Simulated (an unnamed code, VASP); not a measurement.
# Ta16H3N in two plane-wave programs, part 3 of 3

One calculation is typed for both programs; each brings its own data sets. How far apart do they land? Of the first pair: The structure shown is the start of the unnamed-code relaxation below; VASP solves that cell, so the two are compared at the walk's first step.

VASP 6.6.1 and the unnamed code.

So far. Step 4 (Differences): The forces differ by 7.5 meV/Å r.m.s., which is 2.1 % of the r.m.s. force of 0.362 eV/Å (both taken over all components). Where the cell holds vacuum, a pressure given here is an average over it and none of the material. Step 5 (unnamed code: relaxation, PBE): This is the run of step 2 again, met here at its other cell.

### 6. VASP: single point, PBE, relaxed atoms in a fixed cell, pair 2

Level of this step: PBE; plane waves and PAW (H, N, Ta_pv) (VASP).

The same cell, functional, mesh and smearing now go to VASP, with its own data sets.

INCAR reads:

```
SYSTEM = Ta16H3N
PREC = Accurate
ENCUT = 520
EDIFF = 1E-06
NELM = 120
ISMEAR = -1
SIGMA = 0.05
LREAL = .FALSE.
ALGO = Normal
GGA = PE
NBANDS = 114
LASPH = .TRUE.
LORBIT = 11
LWAVE = .FALSE.
LCHARG = .FALSE.
ISIF = 2
LDIPOL = .TRUE.
IDIPOL = 3
DIPOL = 0.5 0.5 0.497
LVHAR = .TRUE.
GGA_COMPAT = .FALSE.
NELMDL = -8
KPAR = 4
```

POSCAR reads:

```
Ta16H3N
1.0
    6.6200000000      0.0000000000      0.0000000000
    3.3100000000      4.6810468915      0.0000000000
    0.0000000000      0.0000000000     24.5515703372
H N Ta
3 1 16
Direct
    0.1467670714      0.9997238095      0.7060160581
    0.8391368914      0.1780287003      0.7065519848
    0.0167479572      0.8221688195      0.7065464046
    0.0007025508      0.9999771225      0.6922577638
    0.9963450837      0.9999992724      0.5976688010
    0.5030309551      0.9999942579      0.5872220014
    0.0009678072      0.4980115258      0.5862457511
    0.4989716259      0.5019945017      0.5862457756
    0.7507411815      0.4983772682      0.4952905640
    0.2491190803      0.5016225467      0.4952901585
    0.7500345036      0.0000000475      0.4965005304
    0.2499295343      0.9999999857      0.4969244969
    0.0000000000      0.0000000000      0.4008103480
    0.5000000000      0.0000000000      0.4008103480
    0.0000000000      0.5000000000      0.4008103480
    0.5000000000      0.5000000000      0.4008103480
    0.7500000000      0.5000000000      0.3054794420
    0.2500000000      0.5000000000      0.3054794420
    0.7500000000      0.0000000000      0.3054794420
    0.2500000000      0.0000000000      0.3054794420
```

KPOINTS reads:

```
Automatic mesh
0
Gamma
6 6 1
0 0 0
```

The projector-augmented-wave data sets are H, N and Ta_pv (PBE family, release 64).

Started as:

```console
> mpirun -np 4 vasp_std
```

What it wrote:

```text
[banner, memory and clock lines left out]
running    4 mpi-ranks, on    1 nodes
[...]
[... a notice as in an earlier step ...]

 LDA part: xc-table for (Slater+PW92), standard interpolation
 POSCAR, INCAR and KPOINTS ok, starting setup
[...]
entering main loop
       N       E                     dE             d eps       ncg     rms          rms(c)
DAV:   1     0.166997281526E+04    0.16700E+04   -0.10185E+05  5704   0.144E+03
DAV:   2    -0.121626805797E+03   -0.17916E+04   -0.17528E+04  5234   0.396E+02
DAV:   3    -0.213040200012E+03   -0.91413E+02   -0.87441E+02  5784   0.755E+01
DAV:   4    -0.217590524844E+03   -0.45503E+01   -0.44554E+01  5920   0.147E+01
[...]
DAV:  36    -0.200220153240E+03   -0.24435E-05   -0.16091E-07  3208   0.104E-03    0.841E-04
DAV:  37    -0.200220154391E+03   -0.11508E-05   -0.94074E-08  3104   0.755E-04    0.590E-04
DAV:  38    -0.200220154938E+03   -0.54797E-06   -0.47906E-08  3048   0.549E-04
   1 F= -.20022015E+03 E0= -.20011731E+03  d E =-.205688E+00
```

From OUTCAR (step 6):

```text
  Total      -10.5628516    -11.5179165     -4.3664478     -0.0011182      0.0001783     -0.0154042
  in kB      -22.2439292    -24.2551661     -9.1951453     -0.0023547      0.0003755     -0.0324392
  external PRESSURE =     -18.5647469 kB  Pullay stress =       0.0000000 kB

 POSITION                                       TOTAL-FORCE (eV/Angst)
 -----------------------------------------------------------------------------------
      4.28068      4.67975     17.33380         0.019504     -0.000226     -0.025367
      6.14436      0.83336     17.34696        -0.003415      0.011374     -0.030006
      2.83225      3.84861     17.34682        -0.002735     -0.010624     -0.029975
      3.31458      4.68094     16.99602        -0.012844     -0.000388      0.053942
      9.90580      4.68104     14.67371        -0.008491      0.000180      0.021026
      6.64005      4.68102     14.41722         0.009687     -0.000071      0.001192
      1.65483      2.33122     14.39325         0.000676     -0.000642      0.002713
      4.96479      2.34986     14.39325         0.000532      0.000447      0.002720
      6.61954      2.33293     12.16016         0.005690     -0.009508      0.007952
      3.30954      2.34812     12.16015         0.005474      0.009550      0.007974
      4.96523      0.00000     12.18987        -0.010276     -0.000022      0.001753
      4.96453      4.68105     12.20028        -0.004915      0.000003      0.020062
      0.00000      0.00000      9.84052        -0.012270     -0.000002     -0.345264
      3.31000      0.00000      9.84052         0.000056     -0.000012     -0.548432
[...]
-----------------------------------------------------------------------------------
    total drift:                                0.000073      0.000150     -0.001038

  FREE ENERGIE OF THE ION-ELECTRON SYSTEM (eV)
  ---------------------------------------------------
  free  energy   TOTEN  =      -200.2201549385 eV

  energy  without entropy=     -200.0144671197  energy(sigma->0) =     -200.11731103

[... 2 parts as in an earlier step ...]

[... 1 further part left out ...]
[key lines of the parts left out:]
E-fermi :   0.1555
```

### 7. Comparison

What differs besides the data sets and the points named for the pairs above, as far as they apply: the data sets hold 216 valence electrons in the unnamed code (on its default PAW (the set named soft_2) files) and 184 in VASP. Total energies have different zeros and are not compared.

The two programs side by side:

| quantity | unnamed code | VASP | difference |
| --- | --- | --- | --- |
| work function, lower of the two faces (eV) | 2.56 | 2.55 | +0.01 |
| work function, higher of the two faces (eV) | 4.81 | 4.81 | 0.00 |

Forces on 10 of the 20 atoms, those with the largest forces and the largest differences (eV/Å; atoms numbered as in POSCAR):

| atom | unnamed code x, y, z | VASP x, y, z |
| --- | --- | --- |
| H1 | 0.020, 0.000, -0.011 | 0.020, 0.000, -0.025 |
| H2 | -0.003, 0.011, -0.015 | -0.003, 0.011, -0.030 |
| N4 | -0.013, 0.000, 0.005 | -0.013, 0.000, 0.054 |
| Ta14 | 0.000, 0.000, -0.542 | 0.000, 0.000, -0.548 |
| Ta15 | 0.002, -0.007, -0.456 | 0.002, -0.007, -0.463 |
| Ta16 | 0.002, 0.007, -0.456 | 0.002, 0.007, -0.464 |
| Ta17 | 0.002, -0.027, 0.457 | 0.002, -0.028, 0.455 |
| Ta18 | 0.002, 0.027, 0.457 | 0.002, 0.028, 0.455 |
| Ta19 | -0.053, 0.000, 0.445 | -0.053, 0.000, 0.443 |
| Ta20 | 0.059, 0.000, 0.435 | 0.059, 0.000, 0.434 |

The forces differ by 7.5 meV/Å r.m.s., which is 4.5 % of the r.m.s. force of 0.167 eV/Å (both taken over all components). Where the cell holds vacuum, a pressure given here is an average over it and none of the material.

### 8. What came out

```
r.m.s. force difference (single point, PBE, start cell, pair 1)                    : 2.1 % of the r.m.s. force
r.m.s. force difference (single point, PBE, relaxed atoms in a fixed cell, pair 2) : 7.5 meV/Å
```

In words: The r.m.s. force difference is 2.1 % of the r.m.s. force (single point, PBE, start cell, pair 1), within the 3 % picked in this series as the mark of a large difference. The data sets hold unlike numbers of valence electrons (216 in the unnamed code and 184 in VASP), so part of the differences may come from the potentials. Such differences can come from data sets, numerical settings and the points named under the comparisons, not from the functional's error against experiment.

[Lines on the potential files, build, host, timing and source positions are cut from VASP's logs without a mark.]

[Logs are printed without paths, hosts, clocks, repeated set-up lines and the standing remarks that a program may print on its own settings, such as how far it seeks lower states.]

[Hosts, paths, dates, database ids (printed as entryN), source tags and the programs' standing remarks are cut or masked in the printed files.]

[VASP runs that did not converge can be left out without a line of their own.]
